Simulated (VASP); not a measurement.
Given:

```
CELL_PARAMETERS angstrom
      2.04101    -3.53513     0.00000
      2.04101     3.53513     0.00000
      0.00000     0.00000     6.63116
ATOMIC_POSITIONS crystal
  Cd 0.66667 0.33333 0.50002
  Cd 0.33333 0.66667 0.00002
  S  0.66667 0.33333 0.87698
  S  0.33333 0.66667 0.37698
```

Calculation: LDA (Ceperley-Alder, Perdew-Zunger), VASP's LDA PAW potentials (set 64) (plane waves; VASP). Numerical set-up: 480 eV cut-off, 12×12×6 Γ-centred mesh, Gaussian smearing of 0.050 eV, potentials Cd S.

Each row applies one change to this cell, which was relaxed at other settings and keeps the small stress of the first row; at a fixed cut-off the stress holds a Pulay part, so it need not integrate to ΔE exactly. Stress is in GPa, positive when the cell is compressed; gaps are those on the k-mesh, and 0.00 means metallic.

```tsv
change	ΔE (meV/atom)	σxx	σyy	σzz	largest shear component, with its sign (GPa)	gap (eV)
none	0.0	0.24	0.24	0.37	0.00	1.06
biaxial strain of +0.5 % in the xy plane with the ions relaxed	0.1	-0.51	-0.51	-0.08	0.00	1.04
biaxial strain of -0.5 % in the xy plane with the ions relaxed	1.0	1.03	1.03	0.98	0.00	1.07
biaxial strain of +1.0 % in the xy plane with the ions relaxed	1.3	-1.24	-1.24	-0.55	0.00	1.03
biaxial strain of -1.0 % in the xy plane with the ions relaxed	3.3	1.84	1.84	1.57	0.00	1.08
biaxial strain of +1.5 % in the xy plane with the ions relaxed	3.6	-1.94	-1.94	-0.99	0.00	1.01
biaxial strain of -1.5 % in the xy plane with the ions relaxed	6.8	2.70	2.70	2.17	0.00	1.09
biaxial strain of +2.0 % in the xy plane with the ions relaxed	7.0	-2.60	-2.60	-1.42	0.00	0.98
biaxial strain of -2.0 % in the xy plane with the ions relaxed	11.5	3.58	3.58	2.83	0.00	1.10
biaxial strain of +2.5 % in the xy plane with the ions relaxed	11.3	-3.23	-3.23	-1.80	0.00	0.95
biaxial strain of -2.5 % in the xy plane with the ions relaxed	17.4	4.50	4.50	3.54	0.00	1.11
biaxial strain of +3.0 % in the xy plane with the ions relaxed	16.6	-3.84	-3.84	-2.16	0.00	0.92
biaxial strain of -3.0 % in the xy plane with the ions relaxed	24.8	5.44	5.44	4.29	0.00	1.12
```

Failed runs are left out, and for metals the shear rows, which the mesh's noise covers.

The compound is CdS in the wurtzite structure.
